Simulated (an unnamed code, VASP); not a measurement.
# Al19As18H30 (H-capped AlAs nanowire along [111]) in two plane-wave programs

Aim: how closely do two programs agree when they are given the same cell, functional and k mesh? Of the first pair: The structure shown is the start of the unnamed-code relaxation below; VASP solves that cell, so the two are compared at the walk's first step.

Program: the unnamed code. Level of theory: plane waves, with VASP 6.6.1 beside it; PBE. Results are calculated unless marked as measured.

### 1. The structure

The cell holds 67 atoms: 19 Al, 18 As and 30 H. Cell: a = 19.586 Å, b = 21.167 Å, c = 9.805 Å, α = 90.0°, β = 90.0°, γ = 90.0°. It derives from AlAs (zinc-blende). As first built, before any earlier steps moved the atoms or strained the cell (in the runner's words): diamond section of size parameter 6.53 A cut from zinc-blende AlAs (a = 5.661 A) along [111], 1 periods, broken bonds capped with H. Vacuum lies along a and b. The structure's axis is c. Nearest the centre at fractional (0.500, 0.286, 0.581): H53 at 1.51 Å, H54 at 1.52 Å, Al10 at 2.51 Å, Al11 at 2.51 Å, H52 at 3.46 Å, As27 at 3.94 Å, As20 at 3.95 Å, As28 at 3.95 Å.

### 2. The unnamed code: relaxation, PBE

The unnamed code runs on its PAW soft_1 files.

The two programs are compared at the cell with which this relaxation starts, whose forces are those of its first step.

File input.yaml:

```yaml
crystal:
  lattice:
    - [19.58599, 0.0, 0.0]
    - [0.0, 21.16708, 0.0]
    - [0.0, 0.0, 9.80514]
  atoms:
    - { symbol: Al, position: [0.39523, 0.33079, 0.99371] }
    - { symbol: As, position: [0.40159, 0.33765, 0.2483] }
    - { symbol: Al, position: [0.39773, 0.44681, 0.34249] }
    - { symbol: As, position: [0.39398, 0.44476, 0.592] }
    - { symbol: Al, position: [0.28528, 0.38698, 0.65486] }
    - { symbol: As, position: [0.29673, 0.39286, 0.90939] }
    - { symbol: Al, position: [0.39252, 0.67056, 0.99366] }
    - { symbol: As, position: [0.39583, 0.66196, 0.24818] }
    - { symbol: Al, position: [0.28788, 0.50283, 0.99362] }
    - { symbol: As, position: [0.29755, 0.50449, 0.24809] }
    - { symbol: Al, position: [0.28563, 0.61585, 0.32648] }
    - { symbol: As, position: [0.29769, 0.60871, 0.58046] }
    - { symbol: Al, position: [0.40087, 0.55421, 0.67646] }
    - { symbol: As, position: [0.39567, 0.55708, 0.92599] }
    - { symbol: Al, position: [0.60438, 0.33078, 0.99382] }
    - { symbol: As, position: [0.598, 0.33763, 0.24834] }
    - { symbol: Al, position: [0.60196, 0.44678, 0.34256] }
    - { symbol: As, position: [0.60591, 0.44481, 0.59205] }
    - { symbol: Al, position: [0.49978, 0.27241, 0.32709] }
    - { symbol: Al, position: [0.49995, 0.39572, 0.67652] }
    - { symbol: As, position: [0.49981, 0.39012, 0.92609] }
    - { symbol: Al, position: [0.60721, 0.67051, 0.9937] }
    - { symbol: As, position: [0.60397, 0.66192, 0.2482] }
    - { symbol: Al, position: [0.49985, 0.50142, 0.00281] }
    - { symbol: As, position: [0.49986, 0.50136, 0.25442] }
    - { symbol: Al, position: [0.49989, 0.61047, 0.34248] }
    - { symbol: As, position: [0.49982, 0.61452, 0.59198] }
    - { symbol: Al, position: [0.50162, 0.73053, 0.65484] }
    - { symbol: As, position: [0.49989, 0.71841, 0.90935] }
    - { symbol: Al, position: [0.59882, 0.55425, 0.6765] }
    - { symbol: As, position: [0.60405, 0.55702, 0.92605] }
    - { symbol: Al, position: [0.71346, 0.38522, 0.65503] }
    - { symbol: As, position: [0.70291, 0.39278, 0.90952] }
    - { symbol: Al, position: [0.71181, 0.50278, 0.99373] }
    - { symbol: As, position: [0.70217, 0.50446, 0.24827] }
    - { symbol: Al, position: [0.71413, 0.61582, 0.32677] }
    - { symbol: As, position: [0.70132, 0.60993, 0.58074] }
    - { symbol: H, position: [0.39594, 0.25935, 0.94212] }
    - { symbol: H, position: [0.33898, 0.30456, 0.30588] }
    - { symbol: H, position: [0.2938, 0.31572, 0.60256] }
    - { symbol: H, position: [0.22318, 0.43006, 0.60332] }
    - { symbol: H, position: [0.23452, 0.35971, 0.96898] }
    - { symbol: H, position: [0.32531, 0.70581, 0.94232] }
    - { symbol: H, position: [0.39607, 0.72867, 0.30581] }
    - { symbol: H, position: [0.22134, 0.53911, 0.94216] }
    - { symbol: H, position: [0.23522, 0.47095, 0.30571] }
    - { symbol: H, position: [0.21854, 0.65179, 0.2789] }
    - { symbol: H, position: [0.23415, 0.57921, 0.64152] }
    - { symbol: H, position: [0.29128, 0.6737, 0.64404] }
    - { symbol: H, position: [0.60353, 0.25933, 0.94228] }
    - { symbol: H, position: [0.66057, 0.30451, 0.30603] }
    - { symbol: H, position: [0.4997, 0.20067, 0.27949] }
    - { symbol: H, position: [0.44283, 0.24812, 0.64477] }
    - { symbol: H, position: [0.55991, 0.2496, 0.64197] }
    - { symbol: H, position: [0.67445, 0.70564, 0.94219] }
    - { symbol: H, position: [0.60363, 0.72861, 0.30591] }
    - { symbol: H, position: [0.43173, 0.76062, 0.60041] }
    - { symbol: H, position: [0.57398, 0.7574, 0.60539] }
    - { symbol: H, position: [0.50001, 0.78483, 0.96897] }
    - { symbol: H, position: [0.70229, 0.31379, 0.60573] }
    - { symbol: H, position: [0.77668, 0.42602, 0.6006] }
    - { symbol: H, position: [0.76499, 0.35948, 0.96928] }
    - { symbol: H, position: [0.77839, 0.53897, 0.94221] }
    - { symbol: H, position: [0.76449, 0.47087, 0.30582] }
    - { symbol: H, position: [0.78135, 0.65155, 0.27914] }
    - { symbol: H, position: [0.76544, 0.58298, 0.64477] }
    - { symbol: H, position: [0.70505, 0.67573, 0.64121] }
kpoints:
  mp_grid: { grid: [1, 1, 2] }
hamiltonian:
  xc: pbe
  pseudopotentials: { kind: paw, paw: { folder: soft_1 } }
scf:
  occupations: { method: fermi_dirac, width: 0.025 }
output:
  forces: true
  eigenvalues: true
relax:
  f_tol: 0.05
  max_steps: 90
```

Launch:

```sh
$ dft run input.yaml --threads 16 --pin off --max-ram 31232MiB --backend cpu --events-out ev --progress --plain --runs-dir out
```

Numbers of over 12 decimals in the logs are rounded to 6 here.

Output:

```text
Engine: dft, aarch64-unknown-linux-gnu
Pseudopotentials: kind: paw
Pseudopotential: Al, paw, valence charge 3, recommended cutoff 420 eV (normal), soft_1/Al.paw
Pseudopotential: As, paw, valence charge 15, recommended cutoff 420 eV (normal), soft_1/As.paw
Pseudopotential: H, paw, valence charge 1, recommended cutoff 420 eV (normal), soft_1/H.paw
Functional definition: PBE
  parameter kappa = 0.804
  parameter beta = 0.066725
  exchange = pbe_x(kappa = kappa, mu = beta*pi^2/3)
  correlation = pbe_c(beta = beta)
Crystal: 67 atoms, lattice volume = 4064.997 Å³
Basis set: ecut = 420 eV, 79535 PW (Γ), exchange–correlation on 270×288×144 points (8 copies of the dense FFT grid, shifted against one another)
Bands: 246, of which v1, the nominal top of the filled ones, is band 179 counted from 1 (178 counted from 0)
Symmetry: 1 space group operations
Space group: P1 (ITA 1), of the structure as read, at distance tolerance 1.6e-4 Å
k-points: 2
Non-local potential: Al, projectors of the file, l = 0: 2, l = 1: 2, l = 2: 1
Non-local potential: As, projectors of the file, l = 0: 2, l = 1: 2, l = 2: 3, l = 3: 1
Non-local potential: H, projectors of the file, l = 0: 2, l = 1: 1
PAW form: soft (Blöchl's): semilocal exchange-correlation on the pseudo side does not see the compensation charge
PAW one-centre angular grid: Al, 110 points (default); XC on 64 Gauss nodes
PAW one-centre angular grid: As, 590 points (default); XC on 64 Gauss nodes
PAW one-centre angular grid: H, 110 points (default); XC on 64 Gauss nodes
Initial wavefunctions: pseudopotential atomic-orbital guess
Functional: x = pbe(κ = 0.804, μ = 0.219515), c = pbe(β = 0.066725)
SCF iter   1: F=—  HF=-98112.857209 eV  |F-HF|=—  |Δ(HF+E_count)|=         —  Δρ=3.04e-2  dr2=4.15e1  ethr=3.10e-3  ⟨swp⟩=7.0  Hψ=2213  notcnv=0  defer=15
preconditioner: auto → LDOS  [metal: Δε(μ)=0.036 eV  Ē_g=9.268 eV  σ=0.025 eV  W_gap=0.34  n_scr=402 (ndim 8)  ℏωp=7.7 eV  f_vac=0.636  D(μ)=17.66/eV (n_scr^D=46)  β→1.0]
SCF iter   2: F=—  HF=-98105.161427 eV  |F-HF|=—  |Δ(HF+E_count)|=    7.70e0  Δρ=1.56e-2  dr2=1.85e1  ethr=3.10e-3  ⟨swp⟩=4.5  Hψ=935  notcnv=0  defer=124
SCF iter   3: F=—  HF=-98102.581558 eV  |F-HF|=—  |Δ(HF+E_count)|=    2.58e0  Δρ=6.20e-3  dr2=1.18e1  ethr=3.10e-3  ⟨swp⟩=4.5  Hψ=1228  notcnv=0  defer=116
SCF iter   4: F=—  HF=-98100.234899 eV  |F-HF|=—  |Δ(HF+E_count)|=    2.35e0  Δρ=2.70e-3  dr2=6.97e-1  ethr=3.10e-3  ⟨swp⟩=3.5  Hψ=1110  notcnv=0  defer=124
SCF iter   5: F=—  HF=-98100.126821 eV  |F-HF|=—  |Δ(HF+E_count)|=   1.08e-1  Δρ=1.89e-3  dr2=3.07e-1  ethr=1.95e-4  ⟨swp⟩=3.5  Hψ=618  notcnv=0  defer=124
SCF iter   6: F=—  HF=-98100.144836 eV  |F-HF|=—  |Δ(HF+E_count)|=   1.80e-2  Δρ=1.58e-3  dr2=2.18e-1  ethr=8.59e-5  ⟨swp⟩=4.0  Hψ=504  notcnv=0  defer=124
SCF iter   7: F=—  HF=-98100.151376 eV  |F-HF|=—  |Δ(HF+E_count)|=   6.54e-3  Δρ=1.24e-3  dr2=1.28e-1  ethr=6.11e-5  ⟨swp⟩=4.0  Hψ=497  notcnv=0  defer=124
SCF iter   8: F=—  HF=-98100.151688 eV  |F-HF|=—  |Δ(HF+E_count)|=   3.12e-4  Δρ=8.07e-4  dr2=5.37e-2  ethr=3.58e-5  ⟨swp⟩=2.5  Hψ=532  notcnv=0  defer=124
SCF iter   9: F=—  HF=-98100.148604 eV  |F-HF|=—  |Δ(HF+E_count)|=   3.08e-3  Δρ=4.08e-4  dr2=1.67e-2  ethr=1.51e-5  ⟨swp⟩=3.0  Hψ=550  notcnv=0  defer=124
SCF iter  10: F=—  HF=-98100.148596 eV  |F-HF|=—  |Δ(HF+E_count)|=   7.87e-6  Δρ=2.31e-4  dr2=5.82e-3  ethr=4.68e-6  ⟨swp⟩=2.0  Hψ=539  notcnv=0  defer=124
SCF iter  11: F=—  HF=-98100.152492 eV  |F-HF|=—  |Δ(HF+E_count)|=   3.90e-3  Δρ=1.43e-4  dr2=2.50e-3  ethr=1.63e-6  ⟨swp⟩=3.0  Hψ=590  notcnv=0  defer=123
SCF iter  12: F=—  HF=-98100.154181 eV  |F-HF|=—  |Δ(HF+E_count)|=   1.69e-3  Δρ=8.50e-5  dr2=1.02e-3  ethr=7.01e-7  ⟨swp⟩=2.0  Hψ=626  notcnv=0  defer=123
SCF iter  13: F=—  HF=-98100.154608 eV  |F-HF|=—  |Δ(HF+E_count)|=   4.26e-4  Δρ=3.76e-5  dr2=1.91e-4  ethr=2.86e-7  ⟨swp⟩=2.0  Hψ=510  notcnv=0  defer=123
SCF iter  14: F=-98100.154688 eV  HF=-98100.154666 eV  |F-HF|=2.24e-5  |Δ(HF+E_count)|=   5.77e-5  Δρ=2.03e-5  dr2=4.51e-5  ethr=1.75e-8  ⟨swp⟩=18.0  Hψ=3198  notcnv=0
SCF 1 converged in 14 iterations: F = -98100.154688 eV  dr2 = 4.51e-5
  greatest PAW one-centre occupation: 0.999 electrons in one spin orbital (limit 2), on the As atom at site 36 (counted from 0), in its partial waves of l = 2
relax step   1: F+E_penalty+E_count = -98100.15468810 eV  Δ(F+E_penalty+E_count) = +0.000e0 eV  max|allowed force component| = 5.730e-1 eV/Å  Δτ_max = 0.0000 Å  (14 SCF iters, dr2 threshold 6.25e-5 eV, accepted)
Initial density: handed on by an earlier stage of this run
Initial wavefunctions: those handed on with the density
iter 1 solved again at ethr=2.21e-5 eV; its pass at ethr=3.10e-3 eV (dr2=7.90e-2 eV) is discarded
SCF iter   1: F=—  HF=-98100.586807 eV  |F-HF|=—  |Δ(HF+E_count)|=         —  Δρ=1.08e-3  dr2=8.71e-2  ethr=2.21e-5  ⟨swp⟩=2.0  Hψ=1255  notcnv=0  defer=122
[...]
k-point 1: bands = [... 175 lower, -3.7977, -3.7751, -3.7260, -3.3366, -0.2243, -0.1173, -0.1058, -0.0479, ... 63 higher]
--- Relaxed structure (30 steps of the walk, 30 accepted, 0 SCFs on fresh bases) ---
  F+E_penalty+E_count = -98104.74308269 eV   max|allowed force component| = 4.948e-2 eV/Å
  atoms:
    - { symbol: Al, position: [0.396092, 0.329093, 0.985277] }
    - { symbol: As, position: [0.399518, 0.336920, 0.241873] }
    - { symbol: Al, position: [0.394942, 0.443829, 0.344117] }
    - { symbol: As, position: [0.394827, 0.437717, 0.595850] }
    - { symbol: Al, position: [0.281606, 0.387182, 0.653617] }
    - { symbol: As, position: [0.295762, 0.390809, 0.908485] }
    - { symbol: Al, position: [0.392520, 0.668771, 0.993421] }
    - { symbol: As, position: [0.396423, 0.659108, 0.248139] }
    - { symbol: Al, position: [0.287676, 0.500509, 0.994713] }
    - { symbol: As, position: [0.296484, 0.503641, 0.249542] }
    - { symbol: Al, position: [0.285923, 0.614703, 0.329739] }
    - { symbol: As, position: [0.299425, 0.604055, 0.582840] }
    - { symbol: Al, position: [0.401798, 0.547536, 0.677075] }
    - { symbol: As, position: [0.395259, 0.555205, 0.927045] }
    - { symbol: Al, position: [0.602247, 0.328526, 0.984932] }
    - { symbol: As, position: [0.599364, 0.336522, 0.241334] }
    - { symbol: Al, position: [0.604660, 0.443348, 0.343751] }
    - { symbol: As, position: [0.604881, 0.437345, 0.595505] }
    - { symbol: Al, position: [0.499417, 0.289473, 0.358324] }
    - { symbol: Al, position: [0.499776, 0.375005, 0.646683] }
    - { symbol: As, position: [0.499342, 0.390740, 0.925202] }
    - { symbol: Al, position: [0.607839, 0.668205, 0.993411] }
    - { symbol: As, position: [0.603819, 0.658633, 0.248078] }
    - { symbol: Al, position: [0.499747, 0.500887, 0.00315545] }
    - { symbol: As, position: [0.499863, 0.495623, 0.258284] }
    - { symbol: Al, position: [0.500006, 0.606137, 0.340750] }
    - { symbol: As, position: [0.500016, 0.608163, 0.591216] }
    - { symbol: Al, position: [0.500656, 0.724583, 0.651887] }
    - { symbol: As, position: [0.500318, 0.714974, 0.907173] }
    - { symbol: Al, position: [0.598039, 0.547193, 0.676790] }
    - { symbol: As, position: [0.604520, 0.554665, 0.926792] }
    - { symbol: Al, position: [0.718059, 0.386681, 0.653433] }
    - { symbol: As, position: [0.703006, 0.389612, 0.908113] }
    - { symbol: Al, position: [0.711823, 0.499361, 0.993993] }
    - { symbol: As, position: [0.703314, 0.502809, 0.248829] }
    - { symbol: Al, position: [0.714164, 0.613822, 0.329374] }
    - { symbol: As, position: [0.700909, 0.602917, 0.582456] }
    - { symbol: H, position: [0.396476, 0.256958, 0.940148] }
    - { symbol: H, position: [0.337180, 0.301869, 0.295451] }
    - { symbol: H, position: [0.282357, 0.316156, 0.598327] }
    - { symbol: H, position: [0.223247, 0.435979, 0.608077] }
    - { symbol: H, position: [0.234425, 0.357420, 0.971000] }
    - { symbol: H, position: [0.325524, 0.704621, 0.943176] }
    - { symbol: H, position: [0.398931, 0.725570, 0.306856] }
    - { symbol: H, position: [0.221479, 0.537381, 0.943419] }
    - { symbol: H, position: [0.233862, 0.470368, 0.306585] }
    - { symbol: H, position: [0.219149, 0.651906, 0.285162] }
    - { symbol: H, position: [0.235098, 0.575923, 0.643520] }
    - { symbol: H, position: [0.295918, 0.668504, 0.649941] }
    - { symbol: H, position: [0.601424, 0.256361, 0.940083] }
    - { symbol: H, position: [0.661459, 0.301059, 0.294651] }
    - { symbol: H, position: [0.499122, 0.218063, 0.405944] }
    - { symbol: H, position: [0.499856, 0.303803, 0.701910] }
    - { symbol: H, position: [0.499347, 0.345987, 0.476571] }
    - { symbol: H, position: [0.675042, 0.703747, 0.943227] }
    - { symbol: H, position: [0.601699, 0.725162, 0.306488] }
    - { symbol: H, position: [0.429725, 0.752917, 0.598420] }
    - { symbol: H, position: [0.572173, 0.752033, 0.599351] }
    - { symbol: H, position: [0.500573, 0.782259, 0.962031] }
    - { symbol: H, position: [0.717626, 0.315888, 0.596772] }
    - { symbol: H, position: [0.776518, 0.435661, 0.609456] }
    - { symbol: H, position: [0.764070, 0.356019, 0.971199] }
    - { symbol: H, position: [0.778219, 0.535759, 0.942178] }
    - { symbol: H, position: [0.765862, 0.469400, 0.305854] }
    - { symbol: H, position: [0.781019, 0.650887, 0.284712] }
    - { symbol: H, position: [0.764845, 0.573498, 0.641947] }
    - { symbol: H, position: [0.705836, 0.667091, 0.650384] }
```

Run time: 8.2 min. Hardware: 16 threads of Arm Neoverse V2, shared host; peak memory 9.4 GiB.

The column dr2 measures how far the density is from self-consistency, as an energy; F and HF (Harris–Foulkes) agree once it is small.

[end of part 1 of 2]

[Lines on the potential files, build, host, timing and source positions are cut from VASP's logs without a mark.]

[Logs are printed without paths, hosts, clocks, repeated set-up lines and the standing remarks that a program may print on its own settings, such as how far it seeks lower states.]

[Hosts, paths, dates, database ids (printed as entryN), source tags and the programs' standing remarks are cut or masked in the printed files.]

[VASP runs that did not converge can be left out without a line of their own.]
